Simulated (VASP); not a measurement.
# YP (Pm-3m) in VASP: notebook

Runs on YP. Level: PBE. Tasks: single point.

Program: VASP 6.6.1. These are calculated values, not measurements. Logs are shortened: lines on timing, memory, paths and dates and some standing lists are left out, and cuts for length are marked.

### 1 The cell of the first run

It takes space group Pm-3m (No. 221, cubic). The conventional cell has a = 3.405 Å, b = 3.405 Å, c = 3.405 Å, α = 90.00°, β = 90.00°, γ = 90.00°. Within 3.9 Å of Y (site symmetry m-3m) lie 8 P at 2.95 Å and 6 Y at 3.40 Å. Within 3.9 Å of P (site symmetry m-3m) lie 8 Y at 2.95 Å and 6 P at 3.40 Å.

### 2 Single point, PBE

The input, INCAR:

```
PREC = Accurate
ENCUT = 500
EDIFF = 1E-6
ISMEAR = 0
SIGMA = 0.05
LREAL = F
LASPH = T
NELM = 120
ALGO = Normal
ISIF = 2
LWAVE = F
LCHARG = T
GGA = PE
LELF = T
LVHAR = T
NBANDS = 15
GGA_COMPAT = F
```

The input, KPOINTS:

```
Automatic mesh
0
Gamma
  10 10 10
```

The input, POSCAR:

```
YP
1.0
    3.4048192895      0.0000000000      0.0000000000
    0.0000000000      3.4048192895      0.0000000000
    0.0000000000      0.0000000000      3.4048192895
Y P
1 1
Direct
    0.0000000000      0.0000000000      0.0000000000
    0.5000000000      0.5000000000      0.5000000000
```

Potentials or basis: VASP PAW PBE potentials, release 64 (Y_sv, P).

On the command line:

```bash
$ cat potpaw_PBE.64/Y_sv/POTCAR potpaw_PBE.64/P/POTCAR > POTCAR
$ mpirun -np 1 vasp_std > vasp.out
```

OUTCAR:

```text
PREC = Accurate
   ENCUT = 500
   EDIFF = 1E-6
   ISMEAR = 0
   LREAL = F
   LASPH = T
   NELM = 120
   ISIF = 2
   GGA = PE

 ion  position               nearest neighbor table
   1  0.000  0.000  0.000-   2 2.95   2 2.95   2 2.95   2 2.95   2 2.95   2 2.95   2 2.95   2 2.95

   2  0.500  0.500  0.500-   1 2.95   1 2.95   1 2.95   1 2.95   1 2.95   1 2.95   1 2.95   1 2.95

  LATTYP: Found a simple cubic cell.
 ALAT       =     3.4048192895

  Lattice vectors:

 A1 = (   3.4048192895,   0.0000000000,   0.0000000000)
 A2 = (   0.0000000000,   3.4048192895,   0.0000000000)
 A3 = (   0.0000000000,   0.0000000000,   3.4048192895)

Analysis of symmetry for initial positions (statically):
=====================================================================
 Subroutine PRICEL returns:
 Original cell was already a primitive cell.

 Routine SETGRP: Setting up the symmetry group for a
 simple cubic supercell.

 Subroutine GETGRP returns: Found 48 space group operations
 (whereof 48 operations were pure point group operations)
 out of a pool of 48 trial point group operations.

The static configuration has the point symmetry O_h .

Analysis of symmetry for dynamics (positions and initial velocities):
=====================================================================
 Subroutine PRICEL returns:
 Original cell was already a primitive cell.

 Routine SETGRP: Setting up the symmetry group for a
 simple cubic supercell.

 Subroutine GETGRP returns: Found 48 space group operations
 (whereof 48 operations were pure point group operations)
 out of a pool of 48 trial point group operations.

The dynamic configuration has the point symmetry O_h .

 Subroutine INISYM returns: Found 48 space group operations
 (whereof 48 operations are pure point group operations),
 and found     1 'primitive' translations

----------------------------------------------------------------------------------------

                                     Primitive cell

  volume of cell :      39.4714

  direct lattice vectors                    reciprocal lattice vectors
     3.404819289  0.000000000  0.000000000     0.293701344  0.000000000  0.000000000
     0.000000000  3.404819289  0.000000000     0.000000000  0.293701344  0.000000000
     0.000000000  0.000000000  3.404819289     0.000000000  0.000000000  0.293701344

  length of vectors
     3.404819289  3.404819289  3.404819289     0.293701344  0.293701344  0.293701344

  position of ions in fractional coordinates (direct lattice)
     0.000000000  0.000000000  0.000000000
     0.500000000  0.500000000  0.500000000

  ion indices of the primitive-cell ions
   primitive index   ion index
                 1           1
                 2           2

----------------------------------------------------------------------------------------

 KPOINTS: Automatic mesh

Automatic generation of k-mesh.
 Grid dimensions read from file:
 generate k-points for:   10   10   10

 Generating k-lattice:

  Cartesian coordinates                     Fractional coordinates (reciprocal lattice)
     0.029370134  0.000000000  0.000000000     0.100000000  0.000000000  0.000000000
     0.000000000  0.029370134  0.000000000     0.000000000  0.100000000  0.000000000
     0.000000000  0.000000000  0.029370134     0.000000000  0.000000000  0.100000000

  Length of vectors
     0.029370134  0.029370134  0.029370134

  Shift w.r.t. Gamma in fractional coordinates (k-lattice)
     0.000000000  0.000000000  0.000000000

 Subroutine IBZKPT returns following result:
 ===========================================

 Found     56 irreducible k-points:

 Following reciprocal coordinates:
            Coordinates               Weight
  0.000000  0.000000  0.000000      1.000000
  0.100000  0.000000  0.000000      6.000000
  0.200000  0.000000  0.000000      6.000000
  0.300000  0.000000  0.000000      6.000000
  0.400000  0.000000  0.000000      6.000000
  0.500000  0.000000  0.000000      3.000000
[... 16 lines left out ...]
  0.200000  0.100000  0.100000     24.000000
  0.300000  0.100000  0.100000     24.000000
 [... further k-points ...]
   k-points           NKPTS =     56   k-points in BZ     NKDIM =     56   number of bands    NBANDS=     15
   number of dos      NEDOS =    301   number of ions     NIONS =      2
   total plane-waves  NPLWV =  21952
   dimension x,y,z NGX =    28 NGY =   28 NGZ =   28
   dimension x,y,z NGXF=    56 NGYF=   56 NGZF=   56
   ions per type =               1   1
   NGX,Y,Z   is equivalent  to a cutoff of  13.67, 13.67, 13.67 a.u.
   NGXF,Y,Z  is equivalent  to a cutoff of  27.34, 27.34, 27.34 a.u.
 SYSTEM =  unknown system
   PREC   = accura    normal or accurate (medium, high low for compatibility)
   ISTART =      0    job   : 0-new  1-cont  2-samecut
   ICHARG =      2    charge: 1-file 2-atom 10-const
   ISPIN  =      1    spin polarized calculation?
   LNONCOLLINEAR =      F non collinear calculations
   LSORBIT =      F    spin-orbit coupling
   LASPH  =      T    aspherical Exc in radial PAW
   ENCUT  =  500.0 eV  36.75 Ry    6.06 a.u.   6.21  6.21  6.21*2*pi/ulx,y,z
   NELM   =    120;   NELMIN=  2; NELMDL= -5     # of ELM steps
   EDIFF  = 0.1E-05   stopping-criterion for ELM
   LREAL  =      F    real-space projection
   EDIFFG = 0.1E-04   stopping-criterion for IOM
   NSW    =      0    number of steps for IOM
   IBRION =     -1    ionic relax: 0-MD 1-quasi-New 2-CG
   NFREE  =      0    steps in history (QN), initial steepest desc. (CG)
   ISIF   =      2    stress and relaxation
   ISYM   =      2    0-nonsym 1-usesym 2-fastsym
   POTIM  = 0.5000    time-step for ionic-motion
   TEBEG  =    0.0;   TEEND  =   0.0 temperature during run
   PSTRESS=    0.0 pullay stress
   NELECT =      16.0000    total number of electrons
   NUPDOWN=      -1.0000    fix difference up-down
   EMIN   =  10.00;   EMAX   =-10.00  energy-range for DOS
   EFERMI =   0.00;   METHOD = LEGACY
   ISMEAR =     0;   SIGMA  =   0.05  broadening in eV -4-tet -1-fermi 0-gaus
   EFERMI_NEDOS =   21; number of points for ismear=-14 and -15
   IALGO  =     38    algorithm
   IMIX   =      4    mixing-type and parameters
     AMIX     =   0.40;   BMIX     =  1.00
     AMIX_MAG =   1.60;   BMIX_MAG =  1.00
  volume/ion in A,a.u.               =      19.74       133.18
  Fermi-wavevector in a.u.,A,eV,Ry     =   1.211586  2.289565 19.972531  1.467940
  Thomas-Fermi vector in A             =   2.347096
   LORBIT       =      0    0 simple, 1 ext, 2 COOP (PROOUT), +10 PAW based schemes
   GGA     = PE    functional components
   LHFCALC =     F    Hartree Fock is set to
   AEXX    =    0.0000 exact exchange contribution
   IVDW    =     0    specifies the selected vdW correction
   LEPSILON=     F    determine dielectric tensor
   LRPA    =     F    only Hartree local field effects (RPA)
 non-spin polarized calculation
 Gauss-broadening in eV      SIGMA  =   0.05
  energy-cutoff  :      500.00
  volume of cell :       39.47
 maximum number of plane-waves:      1024
 NGX is ok and might be reduce to    28
   NGX = 13   NGY = 13   NGZ = 13

 number of electron      16.0000001 magnetization

 Free energy of the ion-electron system (eV)
  ---------------------------------------------------
  ext. energy  EPLUGINS =         0.00000000
  ---------------------------------------------------
  free energy    TOTEN  =       -13.96143274 eV

  energy without entropy =      -13.95956104  energy(sigma->0) =      -13.96049689

 E-fermi :   6.2261     XC(G=0): -10.8295

 val. band max:        6.1884905094   @ k =   0.5000   0.3000   0.0000
 cond. band min:       6.2396929330   @ k =   0.4000   0.4000   0.0000
 fundamental gap:      0.0512024236
 Fermi energy:         6.2261322212

 k-point     1 :       0.0000    0.0000    0.0000
  band No.  band energies     occupation
      1     -36.3837      2.00000
      2     -16.1847      2.00000
      3     -16.1847      2.00000
      4     -16.1847      2.00000
      5      -5.2453      2.00000
      6       5.2591      2.00000
      7       5.2591      2.00000
      8       6.5022      0.00000
      9       6.5022      0.00000
     10       6.5022      0.00000
     11      10.4668      0.00000
     12      10.4668      0.00000
     13      10.4668      0.00000
     14      11.0671      0.00000
     15      16.2187      0.00000

 k-point     2 :       0.1000    0.0000    0.0000
  band No.  band energies     occupation
      1     -36.3795      2.00000
      2     -16.2430      2.00000
      3     -16.1794      2.00000
      4     -16.1794      2.00000
      5      -5.1130      2.00000
      6       4.6812      2.00000
      7       5.3465      2.00000
      8       6.3526      0.00035
      9       6.3526      0.00035
     10       6.8011      0.00000
     11      10.5188      0.00000
     12      10.6384      0.00000
     13      10.6384      0.00000
     14      11.5896      0.00000
     15      15.4975      0.00000

 k-point     3 :       0.2000    0.0000    0.0000
  band No.  band energies     occupation
      1     -36.3685      2.00000
      2     -16.3921      2.00000
      3     -16.1655      2.00000
      4     -16.1655      2.00000
      5      -4.7419      2.00000
      6       3.4575      2.00000
      7       5.5958      2.00000
      8       5.9985      2.00000
      9       5.9985      2.00000
     10       7.6441      0.00000
     11      10.6612      0.00000
     12      11.1002      0.00000
     13      11.1002      0.00000
     14      12.5708      0.00000
     15      14.1221      0.00000
[... 343 lines left out ...]
 k-point    23 :       0.2000    0.1000    0.1000
  band No.  band energies     occupation
      1     -36.3602      2.00000
      2     -16.3785      2.00000
      3     -16.2202      2.00000
      4     -16.2096      2.00000
      5      -4.5359      2.00000
      6       3.5918      2.00000
      7       4.7728      2.00000
      8       5.2354      2.00000
      9       6.8448      0.00000
     10       8.0664      0.00000
     11       9.9618      0.00000
     12      11.0184      0.00000
     13      11.2543      0.00000
     14      13.8531      0.00000
     15      14.7072      0.00000

 k-point    24 :       0.3000    0.1000    0.1000
  band No.  band energies     occupation
      1     -36.3466      2.00000
      2     -16.5515      2.00000
      3     -16.2009      2.00000
      4     -16.1913      2.00000
      5      -4.0659      2.00000
      6       2.3528      2.00000
      7       4.7560      2.00000
      8       5.3909      2.00000
      9       6.6656      0.00000
     10       9.1686      0.00000
     11       9.8093      0.00000
     12      11.5534      0.00000
     13      11.7803      0.00000
     14      13.6092      0.00000
     15      14.0304      0.00000

 [... further k-points ...]

------------------------ aborting loop because EDIFF is reached ----------------------------------------

  FORCE on cell =-STRESS in cart. coord.  units (eV):
  Direction    XX          YY          ZZ          XY          YZ          ZX
  --------------------------------------------------------------------------------------
  -------------------------------------------------------------------------------------
  Total        1.3857066      1.3857066      1.3857066      0.0000000      0.0000000     -0.0000000
  in kB       56.2470405     56.2470405     56.2470405      0.0000000      0.0000000     -0.0000000
  external PRESSURE =      56.2470405 kB  Pullay stress =       0.0000000 kB

 VOLUME and BASIS-vectors are now :
 -----------------------------------------------------------------------------
  energy-cutoff  :      500.00
  volume of cell :       39.47
      direct lattice vectors                 reciprocal lattice vectors
     3.404819289  0.000000000  0.000000000     0.293701344  0.000000000  0.000000000
     0.000000000  3.404819289  0.000000000     0.000000000  0.293701344  0.000000000
     0.000000000  0.000000000  3.404819289     0.000000000  0.000000000  0.293701344

 POSITION                                       TOTAL-FORCE (eV/Angst)
 -----------------------------------------------------------------------------------
      0.00000      0.00000      0.00000         0.000000      0.000000      0.000000
      1.70241      1.70241      1.70241         0.000000      0.000000      0.000000
 -----------------------------------------------------------------------------------
    total drift:                               -0.000000      0.000000      0.000000

  FREE ENERGIE OF THE ION-ELECTRON SYSTEM (eV)
  ---------------------------------------------------
  free  energy   TOTEN  =       -13.9614327421 eV

  energy  without entropy=      -13.9595610388  energy(sigma->0) =      -13.96049689
```

Run time: 33 s. Hardware: 1 thread of Intel Xeon 8259CL, shared host; peak memory 0.19 GiB.

Results:

- Free energy: -13.9614 eV
- Pressure: 5.6 GPa
- Band gap on the k mesh: zero (bands 8 and 9 overlap by 0.54 eV)

Caveat: the cell stands under pressure.

### 3 Single point, PBE (20.49 Å³/atom)

This run uses another cell than the first one, of 20.49 Å³/atom.

INCAR is that of step 2.

KPOINTS is that of step 2.

The input, POSCAR:

```
YP
1.0
    3.4479231388      0.0000000000      0.0000000000
    0.0000000000      3.4479231388      0.0000000000
    0.0000000000      0.0000000000      3.4479231388
Y P
1 1
Direct
    0.0000000000      0.0000000000      0.0000000000
    0.5000000000      0.5000000000      0.5000000000
```

Potentials or basis: VASP PAW PBE potentials, release 64 (Y_sv, P).

On the command line:

```bash
$ cat potpaw_PBE.64/Y_sv/POTCAR potpaw_PBE.64/P/POTCAR > POTCAR
$ mpirun -np 1 vasp_std > vasp.out
```

Wall time 36 s (1 thread of Intel Xeon 8259CL, shared host); peak memory 0.19 GiB.

Results (log left out):

```yaml
Free_energy: -13.9969 eV
Pressure: 1.9 GPa
Band_gap_on_the_k_mesh: zero (bands 8 and 9 overlap by 0.47 eV)
```

Levels at points of the mesh, in eV from the Fermi level:
```tsv
k point	band 5	band 6	band 7	band 8	band 9	band 10	band 11	band 12
(0.00, 0.00, 0.00)	-11.29	-0.86	-0.86	0.24	0.24	0.24	4.11	4.11
(0.50, 0.00, 0.00)	-9.58	-5.37	-0.95	-0.95	0.30	4.68	5.26	5.27
(0.50, 0.50, 0.00)	-9.49	-3.03	-3.03	-0.62	1.23	2.06	2.06	3.08
(0.50, 0.50, 0.50)	-8.05	-4.34	-4.34	-4.34	4.27	4.27	4.27	6.20
```

Caveat: semilocal functionals underestimate gaps, and a narrow one can read as zero.

### 4 Single point, PBE (20.95 Å³/atom)

This run uses another cell than the first one, of 20.95 Å³/atom.

The input, INCAR:

```
SYSTEM = YP
PREC = Accurate
ENCUT = 500
EDIFF = 1E-6
ISMEAR = 0
SIGMA = 0.05
LREAL = .FALSE.
LASPH = .TRUE.
NELM = 120
ALGO = Normal
ISIF = 2
LWAVE = .FALSE.
LCHARG = .FALSE.
GGA = PE
NBANDS = 15
GGA_COMPAT = .FALSE.
```

The input, KPOINTS:

```
Automatic mesh
0
G
  10 10 10
  0 0 0
```

The input, POSCAR:

```
YP
1.0
    3.4732967967      0.0000000000      0.0000000000
    0.0000000000      3.4732967967      0.0000000000
    0.0000000000      0.0000000000      3.4732967967
Y P
1 1
Direct
    0.0000000000      0.0000000000      0.0000000000
    0.5000000000      0.5000000000      0.5000000000
```

On the command line:

```bash
$ cat potpaw_PBE.64/Y_sv/POTCAR potpaw_PBE.64/P/POTCAR > POTCAR
$ mpirun -np 1 vasp_std > vasp.out
```

Wall time 33 s (1 thread of Intel Xeon 8259CL, shared host); peak memory 0.19 GiB.

Results (log left out):

| Property | Result |
| --- | --- |
| Free energy | -14.0019 eV |
| Pressure | -0.1 GPa |
| Band gap on the k mesh | zero (bands 8 and 9 overlap by 0.45 eV) |

Levels at points of the mesh, in eV from the Fermi level:
| k point | band 4 | band 5 | band 6 | band 7 | band 8 | band 9 | band 10 | band 11 | band 12 | band 13 |
| --- | --- | --- | --- | --- | --- | --- | --- | --- | --- | --- |
| (0.00, 0.00, 0.00) | -22.61 | -11.18 | -0.81 | -0.81 | 0.21 | 0.21 | 0.21 | 4.03 | 4.03 | 4.03 |
| (0.50, 0.00, 0.00) | -22.56 | -9.54 | -5.28 | -0.92 | -0.92 | 0.31 | 4.58 | 5.13 | 5.31 | 6.25 |
| (0.50, 0.50, 0.00) | -22.53 | -9.43 | -3.00 | -3.00 | -0.60 | 1.20 | 2.05 | 2.05 | 2.98 | 5.89 |
| (0.50, 0.50, 0.50) | -22.91 | -8.05 | -4.23 | -4.23 | -4.23 | 4.18 | 4.18 | 4.18 | 6.05 | 6.05 |

Caveat: semilocal functionals underestimate gaps, and a narrow one can read as zero.

### 5 Overview

```csv
cell,gap on the mesh (eV),pressure (GPa)
"a = 3.405 Å, 2 atoms",none,5.6
"a = 3.448 Å, 2 atoms",none,1.9
"a = 3.473 Å, 2 atoms",none,-0.1
```

Alike in all rows: task single point; level PBE; potentials or basis VASP PAW PBE potentials, release 64 (Y_sv, P); no spin polarisation; k mesh 10 × 10 × 10; cutoff (eV) 500; smearing gaussian 0.05 eV.

Caveats: semilocal functionals underestimate gaps, and a narrow one can read as zero (at least some runs); the cell stands under pressure (at least some runs).

Absolute energies hang on the potentials; compare differences alone.

The gap in the log of VASP goes by the Fermi energy; the results here count the filled bands.